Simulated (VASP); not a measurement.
All values below come from PBEsol GGA, VASP's PBE PAW potentials (set 64) (plane waves; VASP).

VASP ran on this input.

**POSCAR**
```
Ga2HgTe4
1
   -3.0395780000     3.0395780000     5.8397760000
    3.0395780000    -3.0395780000     5.8397760000
    3.0395780000     3.0395780000    -5.8397760000
Ga Hg Te
2 1 4
Direct
  0.5000000000   0.5000000000   0.0000000000
  0.2500000000   0.7500000000   0.5000000000
  0.0000000000   0.0000000000   0.0000000000
  0.6079400000   0.1369200000   0.0204800000
  0.8630800000   0.8835600000   0.4710200000
  0.1164400000   0.5874600000   0.9795200000
  0.4125400000   0.3920600000   0.5289800000
```

KPOINTS:
```
Automatic mesh
0
Gamma
3 3 3
0 0 0
```

### INCAR
```
ALGO = Normal
EDIFF = 1E-6
ENCUT = 300
GGA = PS
ISIF = 2
ISMEAR = -1
LASPH = .True.
LCHARG = .False.
LMAXMIX = 6
LREAL = .False.
LWAVE = .False.
NELM = 100
PREC = Accurate
SIGMA = 0.01
SYSTEM = Ga2HgTe4
```

POTCAR, in this order: Ga_d Hg Te (PBE.64 set). Program: vasp_std.

What VASP printed:

### OSZICAR
```
       N       E                     dE             d eps       ncg     rms          rms(c)
DAV:   1     0.412703943064E+03    0.41270E+03   -0.20191E+04   454   0.130E+03
DAV:   2     0.260662046240E+02   -0.38664E+03   -0.37430E+03   517   0.353E+02
DAV:   3    -0.213457183971E+02   -0.47412E+02   -0.46110E+02   487   0.116E+02
DAV:   4    -0.236414928612E+02   -0.22958E+01   -0.22790E+01   571   0.271E+01
DAV:   5    -0.237033349536E+02   -0.61842E-01   -0.61789E-01   598   0.414E+00    0.127E+01
DAV:   6    -0.231241685611E+02    0.57917E+00   -0.13367E+00   542   0.131E+01    0.960E+00
DAV:   7    -0.230802228797E+02    0.43946E-01   -0.77093E-01   523   0.466E+00    0.297E+00
DAV:   8    -0.230726777724E+02    0.75451E-02   -0.15446E-01   484   0.357E+00    0.106E+00
DAV:   9    -0.230730017913E+02   -0.32402E-03   -0.12540E-02   547   0.122E+00    0.381E-01
DAV:  10    -0.230729223416E+02    0.79450E-04   -0.18080E-03   511   0.308E-01    0.136E-01
DAV:  11    -0.230729166820E+02    0.56595E-05   -0.15951E-03   523   0.326E-01    0.737E-02
DAV:  12    -0.230728789973E+02    0.37685E-04   -0.32519E-04   489   0.147E-01    0.406E-02
DAV:  13    -0.230728772086E+02    0.17887E-05   -0.33037E-05   611   0.304E-02    0.174E-02
DAV:  14    -0.230728763125E+02    0.89616E-06   -0.76479E-06   446   0.225E-02
   1 F= -.23072876E+02 E0= -.23072876E+02  d E =-.161632E-12
```

File OUTCAR:
```
------------------------ aborting loop because EDIFF is reached ----------------------------------------
  FORCE on cell =-STRESS in cart. coord.  units (eV):
  Direction    XX          YY          ZZ          XY          YZ          ZX
  --------------------------------------------------------------------------------------
  Total        2.5914394      2.5914394      2.3457290     -0.0000015      0.0000000      0.0000000
  in kB       19.2383969     19.2383969     17.4142855     -0.0000111      0.0000000      0.0000000
  external PRESSURE =      18.6303597 kB  Pullay stress =       0.0000000 kB
  volume of cell :      215.82
      direct lattice vectors                 reciprocal lattice vectors
    -3.039578000  3.039578000  5.839776000     0.000000000  0.164496519  0.085619722
     3.039578000 -3.039578000  5.839776000     0.164496519  0.000000000  0.085619722
     3.039578000  3.039578000 -5.839776000     0.164496519  0.164496519  0.000000000
 POSITION                                       TOTAL-FORCE (eV/Angst)
 -----------------------------------------------------------------------------------
      0.00000      0.00000      5.83978         0.000000      0.000000     -0.000000
      3.03958      0.00000      2.91989         0.000000      0.000000     -0.000000
      0.00000      0.00000      0.00000        -0.000000      0.000000     -0.000000
     -1.36945      1.49395      4.23022         0.182720      0.303669     -0.201584
      1.49395      1.36945      7.44934         0.303669     -0.182720      0.201584
      4.40903      1.54563     -1.60956        -0.182720     -0.303669     -0.201584
      1.54563      1.67013      1.60956        -0.303669      0.182720      0.201584
 -----------------------------------------------------------------------------------
    total drift:                                0.000028      0.000029      0.000019
  FREE ENERGIE OF THE ION-ELECTRON SYSTEM (eV)
  ---------------------------------------------------
  free  energy   TOTEN  =       -23.0728763125 eV

  energy  without entropy=      -23.0728763125  energy(sigma->0) =      -23.07287631
```
(Selected blocks of OUTCAR.)

At this cut-off the stress carries a Pulay error, which pulls relaxed volumes low.

The structure comes from a computed database's Ga2HgTe4 entry (I-4); how it stands against other phases isn't given here. The cell was not relaxed at this level, and its volume differs by -5.9 % from the start's. The k-mesh is coarse (spacing up to 0.49 per Å, 2π included), so the numbers may not be converged in it.
